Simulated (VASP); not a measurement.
Computed with PBEsol GGA, VASP's PBE PAW potentials (set 64) (plane waves; VASP). Each cell was relaxed at this level.

Which of these has an unstable (imaginary) mode at Γ?
A. InSb, F-43m (216)
B. CaGe2, P-3m1 (164)
C. BaTiO3, Pm-3m (221)
D. Tc, P6_3/mmc (194)

C, BaTiO3, Pm-3m (221). Its optical Γ-point modes are 198i (×3), 178 (×3), 287 (×3), 464 (×3) cm⁻¹.
